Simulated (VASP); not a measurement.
Input:

```xyz
1
Lattice="-1.6250 1.6250 2.4750 1.6250 -1.6250 2.4750 1.6250 1.6250 -2.4750" Properties=species:S:1:pos:R:3 pbc="T T T"
In     0.0000     0.0000     0.0000
```

Calculation: PW91 GGA, VASP's PBE PAW potentials (set 64) (plane waves; VASP 6.6.1). Numerical set-up: 520 eV cut-off, 14×14×14 Γ-centred mesh, first-order Methfessel-Paxton smearing of 0.10 eV, potentials In_d.

Energy and stress use the plane-wave basis of the starting cell.

**Question.** The ions, cell shape and volume are relaxed. Predict the relaxed structure.

**Answer.** 
```xyz
1
Lattice="-1.6422 1.6422 2.5434 1.6422 -1.6422 2.5434 1.6422 1.6422 -2.5434" Properties=species:S:1:pos:R:3 pbc="T T T"
In     0.0000     0.0000     0.0000
```
Space group I4/mmm (139), at a tolerance of 0.03 Å.

**Question.** How do energy and volume change from the first to the last step?

**Answer.** The energy (σ→0) changes by -7.5 meV/atom and the volume by +4.9 %, in 9 ionic steps.

```csv
step,E(σ→0) (eV),max force (eV/Å),pressure (GPa),volume (Å³)
1,-2.5803,0.000,1.95,26.14
2,-2.5877,0.000,0.02,27.36
3,-2.5877,0.000,0.03,27.39
4,-2.5877,0.000,0.02,27.39
5,-2.5878,0.000,0.04,27.38
6,-2.5878,0.000,0.09,27.35
7,-2.5878,0.000,0.06,27.36
8,-2.5878,0.000,0.05,27.36
9,-2.5878,0.000,-0.03,27.43
```

The crystal is elemental In in the bct structure. This run relaxes it. Symmetry was kept, so distortions that lower it aren't found.
